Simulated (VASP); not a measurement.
# A VASP 6.6.1 single-point calculation on LaAs

INCAR

```
NSW = 0
LWAVE = .FALSE.
GGA = PE
IBRION = -1
ENCUT = 520
NELM = 100
LCHARG = .FALSE.
PREC = Accurate
LASPH = .TRUE.
EDIFF = 1E-7
ISIF = 2
ISMEAR = -1
LREAL = .FALSE.
SIGMA = 0.02
NBANDS = 8
```

KPOINTS

```
KPOINTS created by Atomic Simulation Environment
0
Gamma
6 6 6
0 0 0
```

POSCAR

```
La As
 1.0000000000000000
     0.2467215174000000    3.4768464997000001    3.4768464997000001
     3.4768464997000001    0.2467215174000000    3.4768464997000001
     3.4768464997000001    3.4768464997000001    0.2467215174000000
 La  As
   1   1
Cartesian
  0.0497121604738054  0.0497121604738054  0.0497121604738054
  1.7503914687261943  1.7503914687261943  1.7503914687261941
```

The recommended PBE PAW datasets give the neutral cell 16 valence electrons.

Command

```
mpirun -np 1 vasp_std
```

OSZICAR

```
N       E                     dE             d eps       ncg     rms          rms(c)
DAV:   1     0.155338743659E+03    0.15534E+03   -0.58007E+03   512   0.231E+03
DAV:   2     0.500221319964E+01   -0.15034E+03   -0.15034E+03   952   0.304E+02
DAV:   3    -0.112836254313E+02   -0.16286E+02   -0.16286E+02   720   0.140E+02
DAV:   4    -0.123006110262E+02   -0.10170E+01   -0.10170E+01   872   0.458E+01
DAV:   5    -0.123510402973E+02   -0.50429E-01   -0.50429E-01   752   0.827E+00    0.395E+00
DAV:   6    -0.117235068645E+02    0.62753E+00   -0.19286E+00   768   0.100E+01    0.224E+00
DAV:   7    -0.116608120319E+02    0.62695E-01   -0.44526E-01   984   0.580E+00    0.109E+00
DAV:   8    -0.116720559759E+02   -0.11244E-01   -0.49792E-02   808   0.335E+00    0.359E-01
DAV:   9    -0.116750960507E+02   -0.30401E-02   -0.90548E-03   952   0.154E+00    0.142E-01
DAV:  10    -0.116753801853E+02   -0.28413E-03   -0.14041E-03   760   0.366E-01    0.543E-02
DAV:  11    -0.116754929708E+02   -0.11279E-03   -0.25037E-04   664   0.182E-01    0.104E-02
DAV:  12    -0.116755029409E+02   -0.99700E-05   -0.34704E-05   840   0.597E-02    0.569E-03
DAV:  13    -0.116755072882E+02   -0.43473E-05   -0.15918E-05   680   0.376E-02    0.237E-03
DAV:  14    -0.116755070624E+02    0.22583E-06   -0.25610E-06   952   0.188E-02    0.107E-03
DAV:  15    -0.116755071533E+02   -0.90910E-07   -0.15687E-07   288   0.552E-03
   1 F= -.11675507E+02 E0= -.11675507E+02  d E =-.100164E-10
```

From OUTCAR

```
k-points           NKPTS =     32   k-points in BZ     NKDIM =     32   number of bands    NBANDS=      8

   NELECT =      16.0000    total number of electrons

   dimension x,y,z NGX =    40 NGY =   40 NGZ =   40
   dimension x,y,z NGXF=    80 NGYF=   80 NGZF=   80

  energy-cutoff  :      520.00
  volume of cell :       75.13
      direct lattice vectors                 reciprocal lattice vectors
     0.246721517  3.476846500  3.476846500    -0.160096732  0.149488812  0.149488812
     3.476846500  0.246721517  3.476846500     0.149488812 -0.160096732  0.149488812
     3.476846500  3.476846500  0.246721517     0.149488812  0.149488812 -0.160096732

 k-points in reciprocal lattice and weights: KPOINTS created by Atomic Simulation Env
   0.00000000  0.00000000  0.00000000       0.005
   0.16666667  0.00000000  0.00000000       0.028
   0.33333333  0.00000000  0.00000000       0.028
   0.50000000 -0.00000000 -0.00000000       0.014
   0.16666667  0.16666667  0.00000000       0.028
   0.33333333  0.16666667  0.00000000       0.056
   0.50000000  0.16666667 -0.00000000       0.056
  -0.33333333  0.16666667  0.00000000       0.056
   ...

 E-fermi :   4.0525

 k-point     1 :       0.0000    0.0000    0.0000
  band No.  band energies     occupation
      1     -28.4524      2.00000
      2     -12.1542      2.00000
      3     -12.1181      2.00000
      4     -12.1181      2.00000
      5      -5.5095      2.00000
      6       2.0836      2.00000
      7       2.5405      2.00000
      8       2.5405      2.00000

 k-point     2 :       0.1667    0.0000    0.0000
  band No.  band energies     occupation
      1     -28.4481      2.00000
      2     -12.2112      2.00000
      3     -12.1537      2.00000
      4     -12.1309      2.00000
      5      -5.3666      2.00000
      6       2.1373      2.00000
      7       2.3885      2.00000
      8       2.6220      2.00000

 k-point     3 :       0.3333    0.0000    0.0000
  band No.  band energies     occupation
      1     -28.4395      2.00000
      2     -12.3730      2.00000
      3     -12.1672      2.00000
      4     -12.1562      2.00000
      5      -5.1100      2.00000
      6       2.1857      2.00000
      7       2.5773      2.00000
      8       2.7348      2.00000

 k-point     4 :       0.5000   -0.0000   -0.0000
  band No.  band energies     occupation
      1     -28.4351      2.00000
      2     -12.4504      2.00000
      3     -12.1732      2.00000
      4     -12.1688      2.00000
      5      -4.9977      2.00000
      6       2.4155      2.00000
      7       2.6402      2.00000
      8       2.7635      2.00000

 k-point     5 :       0.1667    0.1667    0.0000
  band No.  band energies     occupation
      1     -28.4474      2.00000
      2     -12.2215      2.00000
      3     -12.1621      2.00000
      4     -12.1392      2.00000
      5      -5.3142      2.00000
      6       1.9583      2.00000
      7       2.5186      2.00000
      8       2.7468      2.00000

 k-point     6 :       0.3333    0.1667    0.0000
  band No.  band energies     occupation
      1     -28.4405      2.00000
      2     -12.3329      2.00000
      3     -12.1833      2.00000
      4     -12.1710      2.00000
      5      -5.0918      2.00000
      6       1.9444      2.00000
      7       2.7359      2.00000
      8       2.8569      2.00000

 ...

  Total        0.8004149      0.8004149      0.8004149     -0.3305697     -0.3305697     -0.3305697
  in kB       17.0698449     17.0698449     17.0698449     -7.0498119     -7.0498119     -7.0498119
  external PRESSURE =      17.0698449 kB  Pullay stress =       0.0000000 kB

 POSITION                                       TOTAL-FORCE (eV/Angst)
 -----------------------------------------------------------------------------------
      0.04971      0.04971      0.04971         0.013920      0.013920      0.013920
      1.75039      1.75039      1.75039        -0.013920     -0.013920     -0.013920
 -----------------------------------------------------------------------------------
    total drift:                               -0.000410     -0.000410     -0.000410

  FREE ENERGIE OF THE ION-ELECTRON SYSTEM (eV)
  ---------------------------------------------------
  free  energy   TOTEN  =       -11.6755071533 eV

  energy  without entropy=      -11.6755071533  energy(sigma->0) =      -11.67550715
```

It converged. Results: pressure 1.7 GPa; largest force 0.02 eV/Å.

One setting is odd (too few bands), but here it hardly changes the result.

On sound settings PBE gives a gap of 1.37 eV on its mesh and a pressure of 1.7 GPa for the intended cell. This run's energy (σ→0) differs from it by 0 meV an atom.

The run took about 41 s on one core of a shared host (Intel Xeon Platinum 8488C) and held 0.24 GiB at most.
